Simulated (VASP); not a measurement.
Calculation: LDA (Ceperley-Alder, Perdew-Zunger), VASP's LDA PAW potentials (set 64) (plane waves; VASP 6.6.1).

The input files of a VASP run:

KPOINTS:
```
Automatic mesh
0
Gamma
2 2 2
0.5 0.5 0.5
```

INCAR:
```
# general
SYSTEM   =  TeO2
PREC     =  Accurate
ENCUT    =  320
LREAL    =  Auto
LASPH    =  .TRUE.

# electronic loop
EDIFF    =  1E-6
NELM     =  100
ALGO     =  Normal
LMAXMIX  =  4

# smearing
ISMEAR   =  0
SIGMA    =  0.01

# ions
IBRION   =  2
NSW      =  50
ISIF     =  3
EDIFFG   =  -0.01

# output
LWAVE    =  .FALSE.
LCHARG   =  .FALSE.
```

### POSCAR
```
TeO2
1.0
  5.4132060000   0.0000000000   0.0000000000
  0.0000000000   5.6222990000   0.0000000000
  0.0000000000   0.0000000000  12.3005920000
Te O
8 16
Direct
  0.5229800000   0.1202600000   0.3835500000
  0.4770200000   0.8797400000   0.6164500000
  0.9770200000   0.8797400000   0.8835500000
  0.0229800000   0.1202600000   0.1164500000
  0.0229800000   0.3797400000   0.6164500000
  0.9770200000   0.6202600000   0.3835500000
  0.4770200000   0.6202600000   0.1164500000
  0.5229800000   0.3797400000   0.8835500000
  0.7206700000   0.4119300000   0.3348400000
  0.2793300000   0.5880700000   0.6651600000
  0.7793300000   0.5880700000   0.8348400000
  0.2206700000   0.4119300000   0.1651600000
  0.2206700000   0.0880700000   0.6651600000
  0.7793300000   0.9119300000   0.3348400000
  0.2793300000   0.9119300000   0.1651600000
  0.7206700000   0.0880700000   0.8348400000
  0.3583800000   0.6660500000   0.9725400000
  0.6416200000   0.3339500000   0.0274600000
  0.1416200000   0.3339500000   0.4725400000
  0.8583800000   0.6660500000   0.5274600000
  0.8583800000   0.8339500000   0.0274600000
  0.1416200000   0.1660500000   0.9725400000
  0.6416200000   0.1660500000   0.5274600000
  0.3583800000   0.8339500000   0.4725400000
```

POTCAR, in this order: Te O (LDA.64 set). Program: vasp_std.

The run wrote:

File OUTCAR:
```
 ion  position               nearest neighbor table
   1  0.523  0.120  0.384-  23 1.90  14 1.91   9 2.05  24 2.14  19 2.63   2 3.18
   2  0.477  0.880  0.616-  24 1.90  13 1.91  10 2.05  23 2.14  20 2.63   1 3.18
   3  0.977  0.880  0.884-  21 1.90  16 1.91  11 2.05  22 2.14  17 2.63   4 3.18
   4  0.023  0.120  0.116-  22 1.90  15 1.91  12 2.05  21 2.14  18 2.63   3 3.18
   5  0.023  0.380  0.616-  19 1.90  10 1.91  13 2.05  20 2.14  23 2.63   6 3.18
   6  0.977  0.620  0.384-  20 1.90   9 1.91  14 2.05  19 2.14  24 2.63   5 3.18
   7  0.477  0.620  0.116-  17 1.90  12 1.91  15 2.05  18 2.14  21 2.63   8 3.18
   8  0.523  0.380  0.884-  18 1.90  11 1.91  16 2.05  17 2.14  22 2.63   7 3.18
   9  0.721  0.412  0.335-   6 1.91   1 2.05
  10  0.279  0.588  0.665-   5 1.91   2 2.05
  11  0.779  0.588  0.835-   8 1.91   3 2.05
  12  0.221  0.412  0.165-   7 1.91   4 2.05
  13  0.221  0.088  0.665-   2 1.91   5 2.05
  14  0.779  0.912  0.335-   1 1.91   6 2.05
  15  0.279  0.912  0.165-   4 1.91   7 2.05
  16  0.721  0.088  0.835-   3 1.91   8 2.05
  17  0.358  0.666  0.973-   7 1.90   8 2.14   3 2.63
  18  0.642  0.334  0.027-   8 1.90   7 2.14   4 2.63
  19  0.142  0.334  0.473-   5 1.90   6 2.14   1 2.63
  20  0.858  0.666  0.527-   6 1.90   5 2.14   2 2.63
  21  0.858  0.834  0.027-   3 1.90   4 2.14   7 2.63
  22  0.142  0.166  0.973-   4 1.90   3 2.14   8 2.63
  23  0.642  0.166  0.527-   1 1.90   2 2.14   5 2.63
  24  0.358  0.834  0.473-   2 1.90   1 2.14   6 2.63
  LATTYP: Found a simple orthorhombic cell.
 ALAT       =     5.4132060000
 B/A-ratio  =     1.0386264628
 C/A-ratio  =     2.2723302974
 Subroutine PRICEL returns:
 Original cell was already a primitive cell.
 Subroutine GETGRP returns: Found  8 space group operations
The static configuration has the point symmetry S_2 .
 The point group associated with its full space group is D_2h.
The dynamic configuration has the point symmetry S_2 .
 Subroutine INISYM returns: Found  8 space group operations
 Subroutine IBZKPT returns following result:
 Found      1 irreducible k-points:

 Following reciprocal coordinates:
            Coordinates               Weight
  0.250000  0.250000  0.250000      8.000000
   k-points           NKPTS =      1   k-points in BZ     NKDIM =      1   number of bands    NBANDS=     86
   number of dos      NEDOS =    301   number of ions     NIONS =     24
   total plane-waves  NPLWV =  82944
   dimension x,y,z NGX =    32 NGY =   36 NGZ =   72
   dimension x,y,z NGXF=    64 NGYF=   72 NGZF=  144
   ions per type =               8  16
   PREC   = accura    normal or accurate (medium, high low for compatibility)
   ISTART =      0    job   : 0-new  1-cont  2-samecut
   ICHARG =      2    charge: 1-file 2-atom 10-const
   ISPIN  =      1    spin polarized calculation?
   LNONCOLLINEAR =      F non collinear calculations
   LSORBIT =      F    spin-orbit coupling
   INIWAV =      1    electr: 0-lowe 1-rand  2-diag
   ENCUT  =  320.0 eV  23.52 Ry    4.85 a.u.   7.90  8.20 17.94*2*pi/ulx,y,z
   NELM   =    100;   NELMIN=  2; NELMDL= -5     # of ELM steps
   EDIFF  = 0.1E-05   stopping-criterion for ELM
   LREAL  =      T    real-space projection
   NLSPLINE    = F    spline interpolate recip. space projectors
   LMAXMIX     =    4 max onsite mixed and CHGCAR
   VOSKOWN=      0    Vosko Wilk Nusair interpolation
   EDIFFG = -.1E-01   stopping-criterion for IOM
   NSW    =     50    number of steps for IOM
   NBLOCK =      1;   KBLOCK =     50    inner block; outer block
   IBRION =      2    ionic relax: 0-MD 1-quasi-New 2-CG
   NFREE  =      1    steps in history (QN), initial steepest desc. (CG)
   ISIF   =      3    stress and relaxation
   ISYM   =      2    0-nonsym 1-usesym 2-fastsym
   TEIN   =    0.0    initial temperature
   TEBEG  =    0.0;   TEEND  =   0.0 temperature during run
   SMASS  =  -3.00    Nose mass-parameter (am)
   PSTRESS=    0.0 pullay stress
   NELECT =     144.0000    total number of electrons
   EFERMI =   0.00;   METHOD = LEGACY
...
```

File OSZICAR:
```
...
DAV:   4    -0.155149278222E+03    0.10384E-03   -0.42672E-04   208   0.977E-02    0.268E-02
DAV:   5    -0.155149273877E+03    0.43450E-05   -0.81015E-05   200   0.434E-02    0.276E-02
DAV:   6    -0.155149273832E+03    0.45431E-07   -0.21180E-05   208   0.174E-02    0.176E-02
DAV:   7    -0.155149272441E+03    0.13907E-05   -0.24788E-06   112   0.853E-03    0.725E-03
DAV:   8    -0.155149272464E+03   -0.22923E-07   -0.17126E-06   120   0.513E-03
  40 F= -.15514927E+03 E0= -.15514927E+03  d E =-.246871E-02
       N       E                     dE             d eps       ncg     rms          rms(c)
DAV:   1    -0.155133516934E+03    0.15756E-01   -0.91789E+00   180   0.120E+01    0.683E-01
DAV:   2    -0.155151498335E+03   -0.17981E-01   -0.19945E-01   200   0.156E+00    0.236E-01
DAV:   3    -0.155150701935E+03    0.79640E-03   -0.35977E-03   224   0.220E-01    0.131E-01
DAV:   4    -0.155150267173E+03    0.43476E-03   -0.15272E-03   208   0.186E-01    0.446E-02
DAV:   5    -0.155150252311E+03    0.14862E-04   -0.30707E-04   200   0.855E-02    0.454E-02
DAV:   6    -0.155150254768E+03   -0.24574E-05   -0.10181E-04   208   0.386E-02    0.297E-02
DAV:   7    -0.155150249955E+03    0.48129E-05   -0.91507E-06   192   0.162E-02    0.152E-02
DAV:   8    -0.155150249538E+03    0.41727E-06   -0.66611E-06   176   0.993E-03
  41 F= -.15515025E+03 E0= -.15515025E+03  d E =-.344578E-02
       N       E                     dE             d eps       ncg     rms          rms(c)
DAV:   1    -0.155150304867E+03   -0.54911E-04   -0.44005E-01   172   0.263E+00    0.155E-01
DAV:   2    -0.155151040890E+03   -0.73602E-03   -0.98625E-03   200   0.348E-01    0.595E-02
DAV:   3    -0.155150993948E+03    0.46943E-04   -0.19166E-04   216   0.520E-02    0.554E-02
DAV:   4    -0.155150983965E+03    0.99822E-05   -0.21233E-05   216   0.174E-02    0.267E-02
DAV:   5    -0.155150970536E+03    0.13430E-04   -0.26402E-05   192   0.240E-02    0.372E-03
DAV:   6    -0.155150971120E+03   -0.58425E-06   -0.66147E-06   168   0.883E-03
  42 F= -.15515097E+03 E0= -.15515097E+03  d E =-.721582E-03
       N       E                     dE             d eps       ncg     rms          rms(c)
DAV:   1    -0.155146054756E+03    0.49158E-02   -0.39608E+00   172   0.788E+00    0.469E-01
DAV:   2    -0.155152673388E+03   -0.66186E-02   -0.89724E-02   200   0.105E+00    0.198E-01
DAV:   3    -0.155152260105E+03    0.41328E-03   -0.16914E-03   216   0.155E-01    0.158E-01
DAV:   4    -0.155152151930E+03    0.10817E-03   -0.19775E-04   216   0.540E-02    0.690E-02
DAV:   5    -0.155152040951E+03    0.11098E-03   -0.21781E-04   192   0.698E-02    0.154E-02
DAV:   6    -0.155152045565E+03   -0.46148E-05   -0.55526E-05   200   0.261E-02    0.441E-02
DAV:   7    -0.155152044933E+03    0.63232E-06   -0.13579E-06   104   0.521E-03
  43 F= -.15515204E+03 E0= -.15515204E+03  d E =-.179540E-02
       N       E                     dE             d eps       ncg     rms          rms(c)
DAV:   1    -0.155151839176E+03    0.20639E-03   -0.14905E-01   172   0.153E+00    0.981E-02
DAV:   2    -0.155152089511E+03   -0.25033E-03   -0.33704E-03   200   0.204E-01    0.410E-02
DAV:   3    -0.155152073401E+03    0.16110E-04   -0.65788E-05   216   0.307E-02    0.269E-02
DAV:   4    -0.155152069796E+03    0.36057E-05   -0.79013E-06   192   0.109E-02    0.121E-02
DAV:   5    -0.155152066257E+03    0.35390E-05   -0.70915E-06   168   0.124E-02    0.471E-03
DAV:   6    -0.155152066393E+03   -0.13591E-06   -0.16227E-06   104   0.460E-03
  44 F= -.15515207E+03 E0= -.15515207E+03  d E =-.181685E-02
       N       E                     dE             d eps       ncg     rms          rms(c)
DAV:   1    -0.155152374695E+03   -0.30844E-03   -0.72609E-02   172   0.108E+00    0.797E-02
DAV:   2    -0.155152510072E+03   -0.13538E-03   -0.17244E-03   200   0.151E-01    0.655E-02
DAV:   3    -0.155152501589E+03    0.84825E-05   -0.31549E-05   208   0.217E-02    0.389E-02
DAV:   4    -0.155152493088E+03    0.85015E-05   -0.40695E-05   192   0.267E-02    0.213E-02
DAV:   5    -0.155152491953E+03    0.11349E-05   -0.47761E-06   160   0.120E-02    0.133E-02
DAV:   6    -0.155152491670E+03    0.28237E-06   -0.37626E-06   144   0.854E-03
  45 F= -.15515249E+03 E0= -.15515249E+03  d E =-.425278E-03
       N       E                     dE             d eps       ncg     rms          rms(c)
DAV:   1    -0.155152595388E+03   -0.10343E-03   -0.14185E-01   172   0.150E+00    0.112E-01
DAV:   2    -0.155152860322E+03   -0.26493E-03   -0.33694E-03   200   0.211E-01    0.989E-02
DAV:   3    -0.155152845180E+03    0.15142E-04   -0.63726E-05   208   0.306E-02    0.602E-02
DAV:   4    -0.155152828412E+03    0.16768E-04   -0.85815E-05   192   0.392E-02    0.333E-02
DAV:   5    -0.155152825787E+03    0.26251E-05   -0.10471E-05   208   0.178E-02    0.215E-02
DAV:   6    -0.155152825134E+03    0.65256E-06   -0.72360E-06   176   0.119E-02
  46 F= -.15515283E+03 E0= -.15515283E+03  d E =-.758742E-03
       N       E                     dE             d eps       ncg     rms          rms(c)
DAV:   1    -0.155151672114E+03    0.11537E-02   -0.56724E-01   172   0.301E+00    0.224E-01
DAV:   2    -0.155152734116E+03   -0.10620E-02   -0.13489E-02   200   0.423E-01    0.195E-01
DAV:   3    -0.155152671383E+03    0.62733E-04   -0.25572E-04   208   0.617E-02    0.118E-01
DAV:   4    -0.155152604787E+03    0.66596E-04   -0.34216E-04   192   0.781E-02    0.648E-02
DAV:   5    -0.155152594538E+03    0.10248E-04   -0.41154E-05   208   0.352E-02    0.420E-02
DAV:   6    -0.155152592010E+03    0.25284E-05   -0.28760E-05   200   0.237E-02    0.180E-02
DAV:   7    -0.155152591998E+03    0.11685E-07   -0.34977E-06   136   0.808E-03
  47 F= -.15515259E+03 E0= -.15515259E+03  d E =-.525606E-03
       N       E                     dE             d eps       ncg     rms          rms(c)
DAV:   1    -0.155152406812E+03    0.18520E-03   -0.29929E-01   172   0.218E+00    0.162E-01
DAV:   2    -0.155152956521E+03   -0.54971E-03   -0.70380E-03   200   0.305E-01    0.144E-01
DAV:   3    -0.155152924309E+03    0.32212E-04   -0.13081E-04   208   0.433E-02    0.868E-02
DAV:   4    -0.155152886558E+03    0.37751E-04   -0.17405E-04   192   0.559E-02    0.493E-02
DAV:   5    -0.155152881119E+03    0.54391E-05   -0.22299E-05   208   0.259E-02    0.324E-02
DAV:   6    -0.155152880053E+03    0.10655E-05   -0.13717E-05   192   0.161E-02    0.146E-02
DAV:   7    -0.155152879995E+03    0.58157E-07   -0.15078E-06   104   0.541E-03
  48 F= -.15515288E+03 E0= -.15515288E+03  d E =-.813603E-03
       N       E                     dE             d eps       ncg     rms          rms(c)
DAV:   1    -0.155153110283E+03   -0.23023E-03   -0.93522E-02   172   0.123E+00    0.105E-01
DAV:   2    -0.155153313386E+03   -0.20310E-03   -0.22828E-03   200   0.169E-01    0.404E-02
DAV:   3    -0.155153302502E+03    0.10884E-04   -0.36983E-05   224   0.249E-02    0.254E-02
DAV:   4    -0.155153296078E+03    0.64235E-05   -0.16894E-05   200   0.190E-02    0.674E-03
DAV:   5    -0.155153296401E+03   -0.32240E-06   -0.43245E-06   144   0.817E-03
  49 F= -.15515330E+03 E0= -.15515330E+03  d E =-.416406E-03
       N       E                     dE             d eps       ncg     rms          rms(c)
DAV:   1    -0.155152269477E+03    0.10266E-02   -0.84353E-01   172   0.370E+00    0.318E-01
DAV:   2    -0.155154111553E+03   -0.18421E-02   -0.20657E-02   200   0.508E-01    0.117E-01
DAV:   3    -0.155154015712E+03    0.95841E-04   -0.33642E-04   224   0.736E-02    0.752E-02
DAV:   4    -0.155153959392E+03    0.56320E-04   -0.13981E-04   200   0.555E-02    0.178E-02
DAV:   5    -0.155153962531E+03   -0.31384E-05   -0.39079E-05   192   0.235E-02    0.129E-02
DAV:   6    -0.155153962392E+03    0.13887E-06   -0.53007E-07   104   0.392E-03
  50 F= -.15515396E+03 E0= -.15515396E+03  d E =-.108240E-02
```

### OUTCAR
```
------------------------ aborting loop because EDIFF is reached ----------------------------------------
  FORCE on cell =-STRESS in cart. coord.  units (eV):
  Direction    XX          YY          ZZ          XY          YZ          ZX
  --------------------------------------------------------------------------------------
  Total       -0.0641547      0.1176100      0.1413452      0.0000000      0.0000000      0.0000000
  in kB       -0.3392205      0.6218674      0.7473685      0.0000000      0.0000000      0.0000000
  external PRESSURE =       0.3433385 kB  Pullay stress =       0.0000000 kB
  volume of cell :      303.01
      direct lattice vectors                 reciprocal lattice vectors
     4.963828458  0.000000000  0.000000000     0.201457405  0.000000000  0.000000000
    -0.000000000  5.378436001  0.000000000    -0.000000000  0.185927656  0.000000000
     0.000000000  0.000000000 11.349693930     0.000000000  0.000000000  0.088108103
 POSITION                                       TOTAL-FORCE (eV/Angst)
 -----------------------------------------------------------------------------------
      2.44052      0.74682      4.24829        -0.009211     -0.015306      0.008185
      2.52331      4.63162      7.10140         0.009211      0.015306     -0.008185
      0.04139      4.63162      9.92314         0.009211      0.015306      0.008185
      4.92244      0.74682      1.42655        -0.009211     -0.015306     -0.008185
      4.92244      1.94240      7.10140        -0.009211      0.015306     -0.008185
      0.04139      3.43604      4.24829         0.009211     -0.015306      0.008185
      2.52331      3.43604      1.42655         0.009211     -0.015306     -0.008185
      2.44052      1.94240      9.92314        -0.009211      0.015306      0.008185
      3.47519      2.36280      3.67523         0.009050     -0.002291      0.010822
      1.48864      3.01564      7.67447        -0.009050      0.002291     -0.010822
      3.97056      3.01564      9.35007        -0.009050      0.002291      0.010822
      0.99327      2.36280      1.99962         0.009050     -0.002291     -0.010822
      0.99327      0.32642      7.67447         0.009050      0.002291     -0.010822
      3.97056      5.05201      3.67523        -0.009050     -0.002291      0.010822
      1.48864      5.05201      1.99962        -0.009050     -0.002291     -0.010822
      3.47519      0.32642      9.35007         0.009050      0.002291      0.010822
      1.76565      3.63478     11.01034         0.000678      0.010033     -0.029207
      3.19818      1.74366      0.33935        -0.000678     -0.010033      0.029207
      0.71627      1.74366      5.33550        -0.000678     -0.010033     -0.029207
      4.24756      3.63478      6.01420         0.000678      0.010033      0.029207
      4.24756      4.43287      0.33935         0.000678     -0.010033      0.029207
      0.71627      0.94556     11.01034        -0.000678      0.010033     -0.029207
      3.19818      0.94556      6.01420        -0.000678      0.010033      0.029207
      1.76565      4.43287      5.33550         0.000678     -0.010033     -0.029207
 -----------------------------------------------------------------------------------
    total drift:                                0.000000     -0.000000     -0.000000
  FREE ENERGIE OF THE ION-ELECTRON SYSTEM (eV)
  ---------------------------------------------------
  free  energy   TOTEN  =      -155.1539623919 eV

  energy  without entropy=     -155.1539623919  energy(sigma->0) =     -155.15396239
```
(Selected blocks of OUTCAR.)

CONTCAR:
```
TeO2
   1.00000000000000
     4.9638284582854331    0.0000000000000000    0.0000000000000000
    -0.0000000000000000    5.3784360013873025    0.0000000000000000
     0.0000000000000000    0.0000000000000000   11.3496939302646709
  Te              O
     8    16
Direct
     0.4916610701580085    0.1388539624815795    0.3743092013466234
     0.5083389298419918    0.8611460375184204    0.6256907986533767
     0.0083389298419917    0.8611460375184204    0.8743092013466233
     0.9916610701580082    0.1388539624815795    0.1256907986533767
     0.9916610701580082    0.3611460375184208    0.6256907986533767
     0.0083389298419917    0.6388539624815796    0.3743092013466234
     0.5083389298419918    0.6388539624815796    0.1256907986533767
     0.4916610701580085    0.3611460375184208    0.8743092013466233
     0.7001018947564233    0.4393091357625955    0.3238171680934461
     0.2998981052435770    0.5606908642374047    0.6761828319065541
     0.7998981052435767    0.5606908642374047    0.8238171680934459
     0.2001018947564231    0.4393091357625955    0.1761828319065540
     0.2001018947564231    0.0606908642374044    0.6761828319065541
     0.7998981052435767    0.9393091357625953    0.3238171680934461
     0.2998981052435770    0.9393091357625953    0.1761828319065540
     0.7001018947564233    0.0606908642374044    0.8238171680934459
     0.3557025026877382    0.6758059711283928    0.9701005100633912
     0.6442974973122625    0.3241940288716069    0.0298994899366088
     0.1442974973122619    0.3241940288716069    0.4701005100633913
     0.8557025026877375    0.6758059711283928    0.5298994899366088
     0.8557025026877375    0.8241940288716072    0.0298994899366088
     0.1442974973122619    0.1758059711283929    0.9701005100633912
     0.6442974973122625    0.1758059711283929    0.5298994899366088
     0.3557025026877382    0.8241940288716072    0.4701005100633913
```

**stdout**
```
...
 curvature:   6.95 expect dE= 0.363E-01 dE for cont linesearch  0.214E-02
 ZBRENT: bracketing found
 ZBRENT: interpolating
 opt :   0.6162  next Energy=  -155.152869 (dE=-0.803E-03)
 bond charge predicted
       N       E                     dE             d eps       ncg     rms          rms(c)
DAV:   1    -0.155152406812E+03    0.18520E-03   -0.29929E-01   172   0.218E+00    0.162E-01
DAV:   2    -0.155152956521E+03   -0.54971E-03   -0.70380E-03   200   0.305E-01    0.144E-01
DAV:   3    -0.155152924309E+03    0.32212E-04   -0.13081E-04   208   0.433E-02    0.868E-02
DAV:   4    -0.155152886558E+03    0.37751E-04   -0.17405E-04   192   0.559E-02    0.493E-02
DAV:   5    -0.155152881119E+03    0.54391E-05   -0.22299E-05   208   0.259E-02    0.324E-02
DAV:   6    -0.155152880053E+03    0.10655E-05   -0.13717E-05   192   0.161E-02    0.146E-02
DAV:   7    -0.155152879995E+03    0.58157E-07   -0.15078E-06   104   0.541E-03
  48 F= -.15515288E+03 E0= -.15515288E+03  d E =-.813603E-03
 curvature:  -0.14 expect dE=-0.232E-03 dE for cont linesearch -0.155E-06
 trial: gam= 0.59499 g(F)=  0.119E-02 g(S)=  0.438E-03 ort = 0.934E-04 (trialstep = 0.279E+00)
 search vector abs. value=  0.459E-02
 bond charge predicted
       N       E                     dE             d eps       ncg     rms          rms(c)
DAV:   1    -0.155153110283E+03   -0.23023E-03   -0.93522E-02   172   0.123E+00    0.105E-01
DAV:   2    -0.155153313386E+03   -0.20310E-03   -0.22828E-03   200   0.169E-01    0.404E-02
DAV:   3    -0.155153302502E+03    0.10884E-04   -0.36983E-05   224   0.249E-02    0.254E-02
DAV:   4    -0.155153296078E+03    0.64235E-05   -0.16894E-05   200   0.190E-02    0.674E-03
DAV:   5    -0.155153296401E+03   -0.32240E-06   -0.43245E-06   144   0.817E-03
  49 F= -.15515330E+03 E0= -.15515330E+03  d E =-.416406E-03
 ZBRENT: can't locate minimum, use default step
 trial-energy change:   -0.000416  1 .order   -0.000417   -0.000470   -0.000365
 step:   1.1171(harm=  1.2549)  dis= 0.00375  next Energy=  -155.153935 (dE=-0.105E-02)
 bond charge predicted
       N       E                     dE             d eps       ncg     rms          rms(c)
DAV:   1    -0.155152269477E+03    0.10266E-02   -0.84353E-01   172   0.370E+00    0.318E-01
DAV:   2    -0.155154111553E+03   -0.18421E-02   -0.20657E-02   200   0.508E-01    0.117E-01
DAV:   3    -0.155154015712E+03    0.95841E-04   -0.33642E-04   224   0.736E-02    0.752E-02
DAV:   4    -0.155153959392E+03    0.56320E-04   -0.13981E-04   200   0.555E-02    0.178E-02
DAV:   5    -0.155153962531E+03   -0.31384E-05   -0.39079E-05   192   0.235E-02    0.129E-02
DAV:   6    -0.155153962392E+03    0.13887E-06   -0.53007E-07   104   0.392E-03
  50 F= -.15515396E+03 E0= -.15515396E+03  d E =-.108240E-02
 curvature:  -1.68 expect dE=-0.113E-02 dE for cont linesearch -0.242E-04
 ZBRENT: extrapolating
 opt :   1.3224  next Energy=  -155.153989 (dE=-0.111E-02)
```

Convergence was not reached.

The run did not end as a converged relaxation. At this cut-off the stress carries a Pulay error, which pulls relaxed volumes low. Energy and stress use the plane-wave basis of the starting cell.

The structure comes from a computed database's TeO2 entry; how it stands against other phases isn't given here. This run relaxes it. Symmetry was kept, so distortions that lower it aren't found. The k-mesh is coarse (spacing up to 0.63 per Å, 2π included), so the numbers may not be converged in it. The run is one of a series of settings (EDIFFG = -0.01, ENCUT = 320, GGA removed, IBRION = 2, ISIF = 3, NSW = 50, KPOINTS 2×2×2 Γ-centred mesh shifted by (0.5, 0.5, 0.5), POTCAR Te O (LDA.64 set) against the base run), some of them coarse on purpose.
